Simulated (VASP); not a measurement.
Given:

```yaml
crystal:
  lattice:
    - [0.00000, 2.23579, 2.23579]
    - [2.23579, 0.00000, 2.23579]
    - [2.23579, 2.23579, 0.00000]
  atoms:
    - { symbol: Zr, position: [0.00000, 0.00000, 0.00000] }
    - { symbol: N, position: [0.50000, 0.50000, 0.50000] }
```

These are vdW-DF-cx, VASP's PBE PAW potentials (set 64) (plane waves; VASP) values and carry that method's errors. Settings: 520 eV cut-off, 14×14×14 Γ-centred mesh, first-order Methfessel-Paxton smearing of 0.10 eV, potentials Zr_sv N.

Q: Give the stress tensor in GPa (positive for a compressed cell).

A: 
```
18.90   0.00   0.00
 0.00  18.90   0.00
 0.00   0.00  18.90
```
The pressure is its mean diagonal, 18.90 GPa.

The compound is ZrN in the rock salt structure. This cell is one point of a volume scan, at 0.94 of the reference volume. The electron count is odd and the run is not spin-polarised, which forces a metal.
